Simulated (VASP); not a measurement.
# CdRu3 (P6/mmm) in VASP: single point with PBE

Aim: the single point of CdRu3 with PBE.

Program: VASP 6.6.1. These are calculated values, not measurements. Logs are shortened: lines on timing, memory, paths and dates and some standing lists are left out, and cuts for length are marked.

**1. The structure**

Symmetry: P6/mmm, No. 191, hexagonal system. Conventional cell: a = 4.508 Å, b = 4.508 Å, c = 5.007 Å, α = 90.00°, β = 90.00°, γ = 120.00°. Cd (site symmetry 6/mmm) is surrounded by 8 Ru at 2.50 to 2.60 Å. Ru (site symmetry 6/mmm) has 2 Cd at 2.50 Å as nearest neighbours. Ru (site symmetry -6m2) is surrounded by 3 Ru at 2.60 Å and 3 Cd at 2.60 Å.

The cell was built by a generator and needn't be a form met in nature.

**2. Single point, PBE**

INCAR reads:

```
PREC = Accurate
ENCUT = 520
EDIFF = 1E-6
ISMEAR = 0
SIGMA = 0.1
LREAL = F
LASPH = T
NELM = 100
ALGO = Fast
ISIF = 2
LWAVE = F
LCHARG = F
GGA = PE
NBANDS = 35
```

KPOINTS reads:

```
Automatic mesh
0
Gamma
  12 12 8
```

POSCAR reads:

```
CdRu3
1.0
    4.5079387463      0.0000000000      0.0000000000
   -2.2539693732      3.9039894730      0.0000000000
    0.0000000000      0.0000000000      5.0067631925
Cd Ru
1 3
Direct
    0.0000000000      0.0000000000      0.0000000000
    0.0000000000      0.0000000000      0.5000000000
    0.3333333333      0.6666666667      0.0000000000
    0.6666666667      0.3333333333      0.0000000000
```

Potentials or basis: VASP PAW PBE potentials, release 64 (Cd, Ru_pv).

Command:

```console
> cat potpaw_PBE.64/Cd/POTCAR potpaw_PBE.64/Ru_pv/POTCAR > POTCAR
> mpirun -np 1 vasp_std > vasp.out
```

OUTCAR:

```text
PREC = Accurate
   ENCUT = 520
   EDIFF = 1E-6
   ISMEAR = 0
   LREAL = F
   LASPH = T
   NELM = 100
   ISIF = 2
   GGA = PE

 ion  position               nearest neighbor table
   1  0.000  0.000  0.000-   2 2.50   2 2.50   4 2.60   3 2.60   4 2.60   3 2.60   4 2.60   3 2.60

   2  0.000  0.000  0.500-   1 2.50   1 2.50
   3  0.333  0.667  0.000-   4 2.60   4 2.60   1 2.60   1 2.60   1 2.60   4 2.60
   4  0.667  0.333  0.000-   3 2.60   3 2.60   1 2.60   1 2.60   1 2.60   3 2.60

  LATTYP: Found a hexagonal cell.
 ALAT       =     4.5079387463
 C/A-ratio  =     1.1106546638

  Lattice vectors:

 A1 = (   4.5079387463,   0.0000000000,   0.0000000000)
 A2 = (  -2.2539693732,   3.9039894730,   0.0000000000)
 A3 = (   0.0000000000,   0.0000000000,   5.0067631925)

Analysis of symmetry for initial positions (statically):
=====================================================================
 Subroutine PRICEL returns:
 Original cell was already a primitive cell.

 Routine SETGRP: Setting up the symmetry group for a
 hexagonal supercell.

 Subroutine GETGRP returns: Found 24 space group operations
 (whereof 24 operations were pure point group operations)
 out of a pool of 24 trial point group operations.

The static configuration has the point symmetry D_6h.

Analysis of symmetry for dynamics (positions and initial velocities):
=====================================================================
 Subroutine PRICEL returns:
 Original cell was already a primitive cell.

 Routine SETGRP: Setting up the symmetry group for a
 hexagonal supercell.

 Subroutine GETGRP returns: Found 24 space group operations
 (whereof 24 operations were pure point group operations)
 out of a pool of 24 trial point group operations.

The dynamic configuration has the point symmetry D_6h.

 Subroutine INISYM returns: Found 24 space group operations
 (whereof 24 operations are pure point group operations),
 and found     1 'primitive' translations

----------------------------------------------------------------------------------------

                                     Primitive cell

  volume of cell :      88.1138

  direct lattice vectors                    reciprocal lattice vectors
     4.507938746  0.000000000  0.000000000     0.221830876  0.128074116  0.000000000
    -2.253969373  3.903989473  0.000000000     0.000000000  0.256148232  0.000000000
     0.000000000  0.000000000  5.006763193     0.000000000  0.000000000  0.199729838

  length of vectors
     4.507938746  4.507938746  5.006763193     0.256148232  0.256148232  0.199729838

  position of ions in fractional coordinates (direct lattice)
     0.000000000  0.000000000  0.000000000
     0.000000000  0.000000000  0.500000000
     0.333333333  0.666666667  0.000000000
     0.666666667  0.333333333  0.000000000

  ion indices of the primitive-cell ions
   primitive index   ion index
                 1           1
                 2           2
                 3           3
                 4           4

----------------------------------------------------------------------------------------

 KPOINTS: Automatic mesh

Automatic generation of k-mesh.
 Grid dimensions read from file:
 generate k-points for:   12   12    8

 Generating k-lattice:

  Cartesian coordinates                     Fractional coordinates (reciprocal lattice)
     0.018485906  0.010672843  0.000000000     0.083333333 -0.000000000  0.000000000
     0.000000000  0.021345686  0.000000000     0.000000000  0.083333333  0.000000000
     0.000000000  0.000000000  0.024966230     0.000000000  0.000000000  0.125000000

  Length of vectors
     0.021345686  0.021345686  0.024966230

  Shift w.r.t. Gamma in fractional coordinates (k-lattice)
     0.000000000  0.000000000  0.000000000

 Subroutine IBZKPT returns following result:
 ===========================================

 Found     95 irreducible k-points:

 Following reciprocal coordinates:
            Coordinates               Weight
  0.000000  0.000000  0.000000      1.000000
  0.083333 -0.000000  0.000000      6.000000
  0.166667 -0.000000  0.000000      6.000000
  0.250000 -0.000000  0.000000      6.000000
  0.333333 -0.000000  0.000000      6.000000
  0.416667 -0.000000  0.000000      6.000000
[... 16 lines left out ...]
  0.250000 -0.000000  0.125000     12.000000
  0.333333 -0.000000  0.125000     12.000000
 [... further k-points ...]
   k-points           NKPTS =     95   k-points in BZ     NKDIM =     95   number of bands    NBANDS=     35
   number of dos      NEDOS =    301   number of ions     NIONS =      4
   total plane-waves  NPLWV =  51840
   dimension x,y,z NGX =    36 NGY =   36 NGZ =   40
   dimension x,y,z NGXF=    72 NGYF=   72 NGZF=   80
   ions per type =               1   3
   NGX,Y,Z   is equivalent  to a cutoff of  13.28, 13.28, 13.28 a.u.
   NGXF,Y,Z  is equivalent  to a cutoff of  26.55, 26.55, 26.56 a.u.
 SYSTEM =  unknown system
   PREC   = accura    normal or accurate (medium, high low for compatibility)
   ISTART =      0    job   : 0-new  1-cont  2-samecut
   ICHARG =      2    charge: 1-file 2-atom 10-const
   ISPIN  =      1    spin polarized calculation?
   LNONCOLLINEAR =      F non collinear calculations
   LSORBIT =      F    spin-orbit coupling
   LASPH  =      T    aspherical Exc in radial PAW
   ENCUT  =  520.0 eV  38.22 Ry    6.18 a.u.   8.38  8.38  9.31*2*pi/ulx,y,z
   NELM   =    100;   NELMIN=  2; NELMDL= -5     # of ELM steps
   EDIFF  = 0.1E-05   stopping-criterion for ELM
   LREAL  =      F    real-space projection
   EDIFFG = 0.1E-04   stopping-criterion for IOM
   NSW    =      0    number of steps for IOM
   IBRION =     -1    ionic relax: 0-MD 1-quasi-New 2-CG
   NFREE  =      0    steps in history (QN), initial steepest desc. (CG)
   ISIF   =      2    stress and relaxation
   ISYM   =      2    0-nonsym 1-usesym 2-fastsym
   POTIM  = 0.5000    time-step for ionic-motion
   TEBEG  =    0.0;   TEEND  =   0.0 temperature during run
   PSTRESS=    0.0 pullay stress
   NELECT =      54.0000    total number of electrons
   NUPDOWN=      -1.0000    fix difference up-down
   EMIN   =  10.00;   EMAX   =-10.00  energy-range for DOS
   EFERMI =   0.00;   METHOD = LEGACY
   ISMEAR =     0;   SIGMA  =   0.10  broadening in eV -4-tet -1-fermi 0-gaus
   EFERMI_NEDOS =   21; number of points for ismear=-14 and -15
   IALGO  =     68    algorithm
   IMIX   =      4    mixing-type and parameters
     AMIX     =   0.40;   BMIX     =  1.00
     AMIX_MAG =   1.60;   BMIX_MAG =  1.00
  volume/ion in A,a.u.               =      22.03       148.66
  Fermi-wavevector in a.u.,A,eV,Ry     =   1.390566  2.627788 26.309219  1.933673
  Thomas-Fermi vector in A             =   2.514489
   LORBIT       =      0    0 simple, 1 ext, 2 COOP (PROOUT), +10 PAW based schemes
   GGA     = PE    functional components
   LHFCALC =     F    Hartree Fock is set to
   AEXX    =    0.0000 exact exchange contribution
   IVDW    =     0    specifies the selected vdW correction
   LEPSILON=     F    determine dielectric tensor
   LRPA    =     F    only Hartree local field effects (RPA)
 non-spin polarized calculation
 RMM-DIIS sequential band-by-band and
 Gauss-broadening in eV      SIGMA  =   0.10
  energy-cutoff  :      520.00
  volume of cell :       88.11
 maximum number of plane-waves:      2405
 NGX is ok and might be reduce to    36
   NGX = 17   NGY = 17   NGZ = 19

 number of electron      54.0000004 magnetization

 Free energy of the ion-electron system (eV)
  ---------------------------------------------------
  ext. energy  EPLUGINS =         0.00000000
  ---------------------------------------------------
  free energy    TOTEN  =       -19.75533120 eV

  energy without entropy =      -19.70664867  energy(sigma->0) =      -19.73098993

 E-fermi :   4.7806     XC(G=0): -10.8387

 val. band max:        4.7802408132   @ k =   0.2500  -0.0000   0.3750
 cond. band min:       4.7831520989   @ k =   0.1667   0.0833   0.5000
 fundamental gap:      0.0029112857
 Fermi energy:         4.7806063219

 k-point     1 :       0.0000    0.0000    0.0000
  band No.  band energies     occupation
      1     -38.0864      2.00000
      2     -38.0864      2.00000
      3     -37.6604      2.00000
      4     -37.5968      2.00000
      5     -37.5968      2.00000
      6     -37.5431      2.00000
[... 27 lines left out ...]
     34      11.5876      0.00000
     35      12.4897      0.00000

 k-point     2 :       0.0833   -0.0000    0.0000
  band No.  band energies     occupation
      1     -38.0890      2.00000
      2     -38.0799      2.00000
      3     -37.6586      2.00000
      4     -37.6035      2.00000
      5     -37.5939      2.00000
      6     -37.5449      2.00000
[... 27 lines left out ...]
     34      10.9303      0.00000
     35      12.4279      0.00000

 k-point     3 :       0.1667   -0.0000    0.0000
  band No.  band energies     occupation
      1     -38.0960      2.00000
      2     -38.0617      2.00000
      3     -37.6535      2.00000
      4     -37.6226      2.00000
      5     -37.5862      2.00000
      6     -37.5500      2.00000
[... 27 lines left out ...]
     34      10.2106      0.00000
     35      12.2574      0.00000

 k-point     4 :       0.2500   -0.0000    0.0000
  band No.  band energies     occupation
      1     -38.1052      2.00000
      2     -38.0347      2.00000
      3     -37.6507      2.00000
      4     -37.6454      2.00000
      5     -37.5760      2.00000
      6     -37.5580      2.00000
[... 27 lines left out ...]
     34      10.2173      0.00000
     35      12.1149      0.00000

 k-point     5 :       0.3333   -0.0000    0.0000
  band No.  band energies     occupation
      1     -38.1141      2.00000
      2     -38.0044      2.00000
      3     -37.6822      2.00000
      4     -37.6355      2.00000
      5     -37.5679      2.00000
      6     -37.5661      2.00000
[... 638 lines left out ...]
 k-point    22 :       0.1667   -0.0000    0.1250
  band No.  band energies     occupation
      1     -38.0960      2.00000
      2     -38.0617      2.00000
      3     -37.6534      2.00000
      4     -37.6226      2.00000
      5     -37.5862      2.00000
      6     -37.5500      2.00000
[... 27 lines left out ...]
     34      10.8246      0.00000
     35      12.2923      0.00000

 k-point    23 :       0.2500   -0.0000    0.1250
  band No.  band energies     occupation
      1     -38.1052      2.00000
      2     -38.0347      2.00000
      3     -37.6508      2.00000
      4     -37.6454      2.00000
      5     -37.5760      2.00000
      6     -37.5580      2.00000
[... 27 lines left out ...]
     34      10.9545      0.00000
     35      11.9165      0.00000

 k-point    24 :       0.3333   -0.0000    0.1250
  band No.  band energies     occupation
      1     -38.1141      2.00000
      2     -38.0044      2.00000
      3     -37.6822      2.00000
      4     -37.6356      2.00000
      5     -37.5679      2.00000
      6     -37.5661      2.00000
[... 27 lines left out ...]
     34      11.0145      0.00000
     35      11.2336      0.00000

 [... further k-points ...]

------------------------ aborting loop because EDIFF is reached ----------------------------------------

  FORCE on cell =-STRESS in cart. coord.  units (eV):
  Direction    XX          YY          ZZ          XY          YZ          ZX
  --------------------------------------------------------------------------------------
  -------------------------------------------------------------------------------------
  Total        0.4208722      0.4208722      0.4200425     -0.0000000     -0.0000000      0.0000000
  in kB        7.6527432      7.6527432      7.6376566     -0.0000000     -0.0000000      0.0000000
  external PRESSURE =       7.6477144 kB  Pullay stress =       0.0000000 kB

 VOLUME and BASIS-vectors are now :
 -----------------------------------------------------------------------------
  energy-cutoff  :      520.00
  volume of cell :       88.11
      direct lattice vectors                 reciprocal lattice vectors
     4.507938746  0.000000000  0.000000000     0.221830876  0.128074116  0.000000000
    -2.253969373  3.903989473  0.000000000     0.000000000  0.256148232  0.000000000
     0.000000000  0.000000000  5.006763193     0.000000000  0.000000000  0.199729838

 POSITION                                       TOTAL-FORCE (eV/Angst)
 -----------------------------------------------------------------------------------
      0.00000      0.00000      0.00000         0.000000      0.000000      0.000000
      0.00000      0.00000      2.50338         0.000000      0.000000      0.000000
     -0.00000      2.60266      0.00000        -0.000000      0.000000      0.000000
      2.25397      1.30133      0.00000         0.000000     -0.000000      0.000000
 -----------------------------------------------------------------------------------
    total drift:                                0.000000      0.000000      0.000000

  FREE ENERGIE OF THE ION-ELECTRON SYSTEM (eV)
  ---------------------------------------------------
  free  energy   TOTEN  =       -19.7553312001 eV

  energy  without entropy=      -19.7066486691  energy(sigma->0) =      -19.73098993
```

Run time: 5.7 min. Hardware: 1 thread of Intel Xeon Platinum 8259CL at 2.50GHz (Skylake/Cascade Lake), shared host; peak memory 0.39 GiB.

Results:

```
Free energy            : -19.7553 eV
Pressure               : 0.8 GPa
Band gap on the k mesh : none (metal or under the smearing width)
```
